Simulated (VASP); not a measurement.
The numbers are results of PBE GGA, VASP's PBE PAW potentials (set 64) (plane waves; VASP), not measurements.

VASP ran on this input.

**INCAR**
```
! general
SYSTEM =Pd, (111) planes slid
PREC   =Normal
ENCUT  =400
LREAL  =Auto   ! projection in real space or not
LASPH  =.TRUE.   ! aspherical one-centre terms
SYMPREC=1E-4

! electronic loop
EDIFF  =1E-5
NELM   =100   ! most electronic steps
NELMIN =4
ALGO   =Normal   ! blocked Davidson
LMAXMIX=4

! smearing
ISMEAR =1   ! Methfessel-Paxton
SIGMA  =0.1   ! width (eV)

! functional
GGA    =PE

! ions
IBRION =2   ! conjugate gradients
NSW    =0   ! most ionic steps
ISIF   =2
EDIFFG =-0.03   ! ionic stop

! output
LWAVE  =.TRUE.
LCHARG =.FALSE.
```

**POSCAR**
```
Pd, (111) planes slid
2.7506450
  1.0000000000   0.0000000000   0.0000000000
 -0.5000001818   0.8660256049   0.0000000000
  0.3750000454   0.2165063103   7.3484702679
Pd
9
Direct
 -0.0000500000  -0.0000250000   0.0001000000
  0.6110610000   0.3055310000   0.1112110000
  0.2221720000   0.6110860000   0.2223220000
 -0.1667170000  -0.0833580000   0.3334330000
  0.4443940000   0.2221970000   0.4445440000
  0.0555060000   0.5277530000   0.5556560000
 -0.3333830000  -0.1666920000   0.6667670000
  0.2777280000   0.1388640000   0.7778780000
 -0.1111610000   0.4444190000   0.8889890000
```

File KPOINTS:
```
Automatic mesh
0
gamma
 14 14 2
```

POTCAR, in this order: Pd (PBE.64 set). Program: vasp_std.

Output

OSZICAR:
```
       N       E                     dE             d eps       ncg     rms          rms(c)
DAV:   1     0.544411267191E+03    0.54441E+03   -0.39169E+04 12328   0.133E+03
DAV:   2    -0.302757086273E+02   -0.57469E+03   -0.54883E+03 13132   0.333E+02
DAV:   3    -0.489806586642E+02   -0.18705E+02   -0.17702E+02 13276   0.618E+01
DAV:   4    -0.492305789732E+02   -0.24992E+00   -0.24886E+00 12820   0.700E+00
DAV:   5    -0.492343530347E+02   -0.37741E-02   -0.37737E-02 13148   0.900E-01    0.235E+01
DAV:   6    -0.471500426338E+02    0.20843E+01   -0.91349E+00 13002   0.164E+01    0.138E+01
DAV:   7    -0.859680988899E+02   -0.38818E+02   -0.12300E+02 19350   0.104E+02    0.460E+01
DAV:   8    -0.567666613962E+02    0.29201E+02   -0.61851E+01 15934   0.316E+01    0.241E+01
DAV:   9    -0.502897644532E+02    0.64769E+01   -0.17159E+01 13246   0.258E+01    0.156E+01
DAV:  10    -0.469380877954E+02    0.33517E+01   -0.74567E+00 13582   0.248E+01    0.623E+00
DAV:  11    -0.473853437718E+02   -0.44726E+00   -0.68949E+00 13300   0.138E+01    0.978E+00
DAV:  12    -0.470247259774E+02    0.36062E+00   -0.46597E+00 13206   0.100E+01    0.595E+00
DAV:  13    -0.467977659783E+02    0.22696E+00   -0.11424E+00 13392   0.547E+00    0.345E+00
DAV:  14    -0.467440172388E+02    0.53749E-01   -0.48645E-02 13068   0.149E+00    0.249E+00
DAV:  15    -0.467634431666E+02   -0.19426E-01   -0.47831E-02 13116   0.144E+00    0.303E+00
DAV:  16    -0.467252508082E+02    0.38192E-01   -0.24384E-02 13312   0.113E+00    0.229E+00
DAV:  17    -0.467083501542E+02    0.16901E-01   -0.14694E-02 13186   0.643E-01    0.164E+00
DAV:  18    -0.466956846633E+02    0.12665E-01   -0.24934E-02 13072   0.732E-01    0.633E-01
DAV:  19    -0.466982633669E+02   -0.25787E-02   -0.50793E-03 12916   0.394E-01    0.923E-01
DAV:  20    -0.466944305031E+02    0.38329E-02   -0.25295E-02 14346   0.703E-01    0.259E-01
DAV:  21    -0.466942696830E+02    0.16082E-03   -0.56137E-04 12758   0.121E-01    0.223E-01
DAV:  22    -0.466940380216E+02    0.23166E-03   -0.60254E-04 13224   0.110E-01    0.907E-02
DAV:  23    -0.466940139546E+02    0.24067E-04   -0.81471E-05  8528   0.468E-02    0.446E-02
DAV:  24    -0.466940103019E+02    0.36527E-05   -0.87033E-05  7162   0.400E-02
   1 F= -.46694010E+02 E0= -.46690596E+02  d E =-.102422E-01
```

### OUTCAR
```
------------------------ aborting loop because EDIFF is reached ----------------------------------------
  FORCE on cell =-STRESS in cart. coord.  units (eV):
  Direction    XX          YY          ZZ          XY          YZ          ZX
  --------------------------------------------------------------------------------------
  Total        5.4703996      5.8883957      6.2399085     -0.3619943      0.1837023      0.3181821
  in kB       66.1756676     71.2321845     75.4844510     -4.3790611      2.2222550      3.8490634
  external PRESSURE =      70.9641010 kB  Pullay stress =       0.0000000 kB
  volume of cell :      132.44
      direct lattice vectors                 reciprocal lattice vectors
     2.750645000  0.000000000  0.000000000     0.363551094  0.209896350 -0.024736517
    -1.375323000  2.382129000  0.000000000     0.000000000  0.419792547 -0.012368252
     1.031492000  0.595532000 20.213033000     0.000000000  0.000000000  0.049473031
 POSITION                                       TOTAL-FORCE (eV/Angst)
 -----------------------------------------------------------------------------------
      1.37532      2.38213      0.00202         0.071799      0.041453      0.208079
      1.37532      0.79404      2.24791         0.014783      0.008535      0.062509
     -0.00000      1.58809      4.49380         0.002252      0.001300     -0.006845
      1.37532      2.38213      6.73969        -0.001304     -0.000753     -0.009329
      1.37532      0.79404      8.98558         0.000000     -0.000000      0.000000
      0.00000      1.58809     11.23149         0.001304      0.000753      0.009329
      1.37532      2.38213     13.47738        -0.002252     -0.001300      0.006845
      1.37532      0.79404     15.72327        -0.014783     -0.008535     -0.062509
      2.75065      1.58808     17.96916        -0.071799     -0.041453     -0.208079
 -----------------------------------------------------------------------------------
    total drift:                                0.000755      0.000426      0.001416
  FREE ENERGIE OF THE ION-ELECTRON SYSTEM (eV)
  ---------------------------------------------------
  free  energy   TOTEN  =       -46.6940103019 eV

  energy  without entropy=      -46.6837680617  energy(sigma->0) =      -46.69059622
```
(Selected blocks of OUTCAR.)

The cell is a supercell, built from Pd (fcc).
